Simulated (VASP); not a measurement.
# SrZn2 (P1) in VASP: notebook, part 2 of 2

VASP 6.6.1. Earlier steps stand in the parts before.

**4. Single point, PBE**

The input, INCAR:

```
PREC     = Accurate       # precision mode
ENCUT    = 400            # plane-wave cutoff, eV
EDIFF    = 1E-6           # SCF threshold, eV
ISMEAR   = -1             # smearing method
SIGMA    = 0.05           # smearing width, eV
LREAL    = False          # projectors in reciprocal space
LASPH    = True           # aspherical terms in the spheres
NELM     = 120            # most SCF steps
ALGO     = Normal         # electronic algorithm
ISIF     = 2              # what is computed and relaxed
LWAVE    = False          # write WAVECAR
LCHARG   = False          # write CHGCAR
GGA      = PE             # functional
NBANDS   = 43             # bands
GGA_COMPAT= False
```

The input, KPOINTS:

```
regular mesh
0
Gamma
  3 4 3
```

The input, POSCAR:

```
SrZn2
1.0
   -2.3974030000      3.8843130000      3.9639540000
    4.6191740000     -0.0777610000     -0.0298200000
    2.2705670000      3.8751750000     -4.0323590000
Sr Zn
2 4
Direct
    0.3170828394      0.0742957906      0.1956622139
    0.6863361605      0.9676866852      0.7969433158
    0.2663893576      0.2990157967      0.6168400453
    0.8884090401      0.3209324388      0.2290444286
    0.7579342849      0.6888710722      0.3749312760
    0.1032277061      0.6531705905      0.7947428122
```

Potentials or basis: VASP PAW PBE potentials, release 64 (Sr_sv, Zn).

The run is started by

```bash
> cat potpaw_PBE.64/Sr_sv/POTCAR potpaw_PBE.64/Zn/POTCAR > POTCAR
> mpirun -np 1 vasp_std > vasp.out
```

OUTCAR:

```text
PREC = Accurate
   ENCUT = 400
   EDIFF = 1E-6
   ISMEAR = -1
   LREAL = False
   LASPH = True
   NELM = 120
   ISIF = 2
   GGA = PE

 ion  position               nearest neighbor table
   1  0.317  0.074  0.196-   4 3.16   3 3.18   3 3.25   5 3.27   4 3.29   4 3.33   5 3.37   6 3.41
                             6 3.41   3 3.47   6 3.59   5 3.59   2 3.83   2 3.84   2 3.89   2 4.09
   2  0.686  0.968  0.797-   6 3.13   6 3.21   5 3.26   5 3.27   3 3.31   4 3.37   6 3.39   3 3.39
                             4 3.40   5 3.41   3 3.50   4 3.65   1 3.83   1 3.84   1 3.89   1 4.09
   3  0.266  0.299  0.617-   6 2.57   6 2.79   4 2.98   1 3.18   1 3.25   2 3.31   2 3.39   1 3.47
                             2 3.50
   4  0.888  0.321  0.229-   5 2.52   5 2.60   6 2.74   3 2.98   1 3.16   1 3.29   1 3.33   2 3.37
                             2 3.40   2 3.65
   5  0.758  0.689  0.375-   4 2.52   4 2.60   6 2.99   2 3.26   1 3.27   2 3.27   1 3.37   2 3.41
                             1 3.59
   6  0.103  0.653  0.795-   3 2.57   4 2.74   3 2.79   5 2.99   2 3.13   2 3.21   2 3.39   1 3.41
                             1 3.41   1 3.59

  LATTYP: Found a triclinic cell.
 ALAT       =     4.6199247232
 B/A-ratio  =     1.8863304616
 C/A-ratio  =     2.0041682127
 COS(alpha) =     0.0084165618
 COS(beta)  =     0.5096581186
 COS(gamma) =     0.7747675739

  Lattice vectors:

 A1 = (  -4.6191740000,   0.0777610000,   0.0298200000)
 A2 = (  -6.8409450000,  -3.7287910000,  -3.9043140000)
 A3 = (  -4.6679700000,   0.0091380000,   7.9963130000)

Analysis of symmetry for initial positions (statically):
=====================================================================
 Subroutine PRICEL returns:
 Original cell was already a primitive cell.

 Routine SETGRP: Setting up the symmetry group for a
 triclinic supercell.

 Subroutine GETGRP returns: Found  1 space group operations
 (whereof  1 operations were pure point group operations)
 out of a pool of  2 trial point group operations.

The static configuration has the point symmetry C_1 .

Analysis of symmetry for dynamics (positions and initial velocities):
=====================================================================
[... 136 lines left out ...]
   LORBIT       =      0    0 simple, 1 ext, 2 COOP (PROOUT), +10 PAW based schemes
   GGA     = PE    functional components
   LHFCALC =     F    Hartree Fock is set to
   AEXX    =    0.0000 exact exchange contribution
   IVDW    =     0    specifies the selected vdW correction
   LEPSILON=     F    determine dielectric tensor
   LRPA    =     F    only Hartree local field effects (RPA)
 non-spin polarized calculation
  energy-cutoff  :      400.00
  volume of cell :      142.71
 maximum number of plane-waves:      2606
   NGX = 19   NGY = 15   NGZ = 19

 number of electron      68.0000009 magnetization

 Free energy of the ion-electron system (eV)
  ---------------------------------------------------
  ext. energy  EPLUGINS =         0.00000000
  ---------------------------------------------------
  free energy    TOTEN  =        -9.01315972 eV

  energy without entropy =       -8.97626045  energy(sigma->0) =       -8.99471008

 E-fermi :   2.4075     XC(G=0):  -9.7190

 val. band max:        2.3914078079   @ k =   0.0000   0.2500   0.0000
 cond. band min:       2.4200418778   @ k =  -0.3333  -0.0000   0.3333
 fundamental gap:      0.0286340698
 Fermi energy:         2.4074881505

 k-point     1 :       0.0000    0.0000    0.0000
  band No.  band energies     occupation
      1     -33.1451      2.00000
      2     -33.1105      2.00000
      3     -15.3266      2.00000
      4     -15.2821      2.00000
      5     -15.1861      2.00000
      6     -15.1461      2.00000
[... 863 lines left out ...]
     42       6.2939      0.00000
     43       6.7147      0.00000

------------------------ aborting loop because EDIFF is reached ----------------------------------------

  FORCE on cell =-STRESS in cart. coord.  units (eV):
  Direction    XX          YY          ZZ          XY          YZ          ZX
  --------------------------------------------------------------------------------------
  -------------------------------------------------------------------------------------
  Total        1.7504345      0.5531570      0.6137478      0.1446949      0.2326797      0.5857756
  in kB       19.6513481      6.2100475      6.8902731      1.6244252      2.6121909      6.5762413
  external PRESSURE =      10.9172229 kB  Pullay stress =       0.0000000 kB

 VOLUME and BASIS-vectors are now :
 -----------------------------------------------------------------------------
  energy-cutoff  :      400.00
  volume of cell :      142.71
      direct lattice vectors                 reciprocal lattice vectors
    -2.397403000  3.884313000  3.963954000     0.003006856  0.130040262  0.126664327
     4.619174000 -0.077761000 -0.029820000     0.217386786  0.004672073  0.126897522
     2.270567000  3.875175000 -4.032359000     0.001348234  0.127799706 -0.124416630

 POSITION                                       TOTAL-FORCE (eV/Angst)
 -----------------------------------------------------------------------------------
      0.02727      1.98410      0.46571        -0.200302     -0.058611     -0.381927
      4.63400      5.67899     -0.52181        -0.459074      0.061177      0.327190
      2.14314      3.40185     -1.44028         0.497849     -0.210376      0.049519
     -0.12737      4.31349      2.58845         0.233267      0.211985      0.315543
      2.21625      4.34341      1.47202        -0.026007      0.137267     -0.394508
      4.57415      3.42994     -2.81498        -0.045733     -0.141443      0.084182
 -----------------------------------------------------------------------------------
    total drift:                               -0.003019      0.002028      0.000476

  FREE ENERGIE OF THE ION-ELECTRON SYSTEM (eV)
  ---------------------------------------------------
  free  energy   TOTEN  =        -9.0131597190 eV

  energy  without entropy=       -8.9762604506  energy(sigma->0) =       -8.99471008
```

OSZICAR:

```text
N       E                     dE             d eps       ncg     rms          rms(c)
DAV:   1     0.510667512299E+03    0.51067E+03   -0.27524E+04  1634   0.163E+03
DAV:   2     0.457608547543E+02   -0.46491E+03   -0.45034E+03  1642   0.393E+02
DAV:   3    -0.515873639163E+01   -0.50920E+02   -0.50357E+02  1839   0.134E+02
DAV:   4    -0.953300552050E+01   -0.43743E+01   -0.43568E+01  2740   0.230E+01
DAV:   5    -0.962131773495E+01   -0.88312E-01   -0.88256E-01  2153   0.342E+00    0.285E+01
DAV:   6    -0.904117158321E+01    0.58015E+00   -0.38989E+00  2150   0.217E+01    0.148E+01
DAV:   7    -0.902795681855E+01    0.13215E-01   -0.60896E-01  1924   0.784E+00    0.334E+00
DAV:   8    -0.901330553990E+01    0.14651E-01   -0.94786E-02  2190   0.336E+00    0.559E-01
DAV:   9    -0.901308746501E+01    0.21807E-03   -0.13061E-02  1974   0.243E+00    0.204E-01
DAV:  10    -0.901309527746E+01   -0.78125E-05   -0.34900E-03  2425   0.131E+00    0.583E-02
DAV:  11    -0.901312780586E+01   -0.32528E-04   -0.61601E-04  2356   0.384E-01    0.264E-02
DAV:  12    -0.901315644126E+01   -0.28635E-04   -0.20028E-04  1870   0.222E-01    0.140E-02
DAV:  13    -0.901315943644E+01   -0.29952E-05   -0.19462E-05  1772   0.557E-02    0.534E-03
DAV:  14    -0.901315971896E+01   -0.28253E-06   -0.16316E-06   994   0.248E-02
   1 F= -.90131597E+01 E0= -.89947101E+01  d E =-.368993E-01
```

It took 88 s on 1 thread of Intel Xeon 8259CL, shared host; peak memory 0.24 GiB.

What came out:

```yaml
Free_energy: -9.0132 eV
Pressure: 1.1 GPa
Largest_force: 0.567 eV/Å
Band_gap_on_the_k_mesh: zero (bands 34 and 35 overlap by 0.72 eV)
```

Forces on the atoms (eV/Å):
```
Sr  -0.200 -0.059 -0.382
Sr  -0.459  0.061  0.327
Zn   0.498 -0.210  0.050
Zn   0.233  0.212  0.316
Zn  -0.026  0.137 -0.395
Zn  -0.046 -0.141  0.084
```

Caveat: the k points lie up to 0.40 Å⁻¹ apart, too coarse for converged energies and pressures of a metal.

**5. The runs side by side**

| cell | gap on the mesh (eV) | pressure (GPa) | largest force (eV/Å) |
| --- | --- | --- | --- |
| as given, atomic positions A | none | 1.1 | 0.56 |
| as given, atomic positions B | none | 1.1 | 0.57 |
| as given, atomic positions C | none | 1.1 | 0.57 |

Alike in all rows: task single point; level PBE; potentials or basis VASP PAW PBE potentials, release 64 (Sr_sv, Zn); no spin polarisation; k mesh 3 × 4 × 3; cutoff (eV) 400; smearing fermi-dirac 0.05 eV.

Caveats: all runs use coarse meshes.

Total energies depend on the potentials used, so only differences within one code and one set of settings carry meaning.

The gap in the log of VASP goes by the Fermi energy; the results here count the filled bands.